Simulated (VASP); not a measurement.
A VASP calculation is set up with these files.

### KPOINTS
```
Automatic mesh
0
Gamma
7 7 7
0 0 0
```

**INCAR**
```
! general
SYSTEM         =  Mn3Pt
PREC           =  Accurate
ENCUT          =  300
LREAL          =  .FALSE.
LASPH          =  .TRUE.

! electronic loop
EDIFF          =  1E-6
NELM           =  100
ALGO           =  Normal
LMAXMIX        =  6

! smearing
ISMEAR         =  -1
SIGMA          =  0.1

! functional
GGA            =  PE
GGA_COMPAT     =  .FALSE.

! spin
MAGMOM         =  5*0.0 4.0 2*0.0 4.0 2*0.0 4.0
LSORBIT        =  .TRUE.
LNONCOLLINEAR  =  .TRUE.

! ions
ISIF           =  2

! output
LWAVE          =  .FALSE.
LCHARG         =  .FALSE.
LORBIT         =  11
```

**POSCAR**
```
Mn3Pt
1
    3.8330000000     0.0000000000     0.0000000000
    0.0000000000     3.8330000000     0.0000000000
    0.0000000000     0.0000000000     3.8330000000
Pt Mn
1 3
Direct
  0.0000000000   0.0000000000   0.0000000000
  0.0000000000   0.5000000000   0.5000000000
  0.5000000000   0.0000000000   0.5000000000
  0.5000000000   0.5000000000   0.0000000000
```

POTCAR, in this order: Pt Mn_pv (PBE.64 set). Program: vasp_ncl.

Translate this PBE+SOC calculation to Quantum ESPRESSO's pw.x.

One equivalent input (not run):
```
&CONTROL
  calculation = 'scf'
  pseudo_dir = './pseudo'
  outdir = './out'
  tprnfor = .true.
  tstress = .true.
/
&SYSTEM
  ibrav = 0
  nat = 4
  ntyp = 2
  ecutwfc = 96
  occupations = 'smearing'
  smearing = 'fermi-dirac'
  degauss = 0.00735
  input_dft = 'pbe'
  noncolin = .true.
  lspinorb = .true.
  starting_magnetization(2) = 0.4
  angle1(2) = 0
/
&ELECTRONS
  conv_thr = 7.3e-08
  electron_maxstep = 100
/
ATOMIC_SPECIES
  Pt 195.084 Pt.upf
  Mn 54.938 Mn.upf
CELL_PARAMETERS angstrom
     3.8330000    0.0000000    0.0000000
     0.0000000    3.8330000    0.0000000
     0.0000000    0.0000000    3.8330000
ATOMIC_POSITIONS crystal
  Pt   0.0000000  0.0000000  0.0000000
  Mn   0.0000000  0.5000000  0.5000000
  Mn   0.5000000  0.0000000  0.5000000
  Mn   0.5000000  0.5000000  0.0000000
K_POINTS automatic
  7 7 7 0 0 0
```
The two are equivalent in intent, not identical: the potentials are each code's own (VASP's PAW set, PseudoDojo norm-conserving files, fully relativistic, in pw.x), so ENCUT and ecutwfc are chosen apart and not converted; conv_thr bounds pw.x's estimated SCF error, while EDIFF bounds the energy change between steps; starting_magnetization is a fraction of the valence charge and MAGMOM a moment in μB, so they match only roughly.

The structure comes from a measured Mn3Pt entry of the Crystallography Open Database, whose conditions weren't checked. The cell was not relaxed at this level. The run is one of a series of settings (GGA_COMPAT = .FALSE., ISPIN removed, LNONCOLLINEAR = .TRUE., LSORBIT = .TRUE., MAGMOM = 0.0 0.0 0.0 0.0 0.0 4.0 0.0 0.0 4.0 0.0 0.0 4.0, program vasp_ncl against the base run), some of them coarse on purpose.
